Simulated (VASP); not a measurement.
OSZICAR of a VASP run on CsI (atoms displaced from the space group 221 structure):

File OSZICAR:
```
       N       E                     dE             d eps       ncg     rms          rms(c)
DAV:   1     0.738743112755E+02    0.73874E+02   -0.45139E+03  1512   0.714E+02
DAV:   2    -0.328273188544E+00   -0.74203E+02   -0.70673E+02  2264   0.141E+02
DAV:   3    -0.582239725183E+01   -0.54941E+01   -0.54828E+01  1916   0.442E+01
DAV:   4    -0.589085358237E+01   -0.68456E-01   -0.68443E-01  1800   0.635E+00
DAV:   5    -0.589167467635E+01   -0.82109E-03   -0.82106E-03  1940   0.674E-01    0.134E+00
DAV:   6    -0.576725978257E+01    0.12441E+00   -0.16581E-01  1660   0.187E+00    0.958E-01
DAV:   7    -0.573948058416E+01    0.27779E-01   -0.12653E-01  1748   0.168E+00    0.512E-01
DAV:   8    -0.574193871379E+01   -0.24581E-02   -0.92264E-03  1756   0.603E-01    0.635E-02
DAV:   9    -0.574224795553E+01   -0.30924E-03   -0.96311E-04  1804   0.183E-01    0.629E-02
DAV:  10    -0.574231025254E+01   -0.62297E-04   -0.89721E-05  1800   0.657E-02    0.108E-02
DAV:  11    -0.574230942033E+01    0.83221E-06   -0.24759E-05  1892   0.247E-02    0.373E-03
DAV:  12    -0.574231014838E+01   -0.72805E-06   -0.31043E-06  1792   0.113E-02
   1 F= -.57423101E+01 E0= -.57423101E+01  d E =-.145078E-14
```

**Question.** Which electronic solver shows in the log?

**Answer.** It is blocked Davidson (ALGO = Normal, or the opening steps of other solvers). The INCAR had ALGO = Normal.

**Question.** Can the final energy be trusted as converged?

**Answer.** The calculation finished and met its thresholds. It stopped with EDIFF = 1E-6, NELM = 100 (PBEsol GGA, plane waves, VASP's PBE PAW potentials (set 64)).

The structure comes from a computed database's CsI entry; how it stands against other phases isn't given here. The cell was not relaxed at this level, atoms are displaced from their ideal sites. The run is one of a series of settings (GGA = PS against the base run), some of them coarse on purpose.
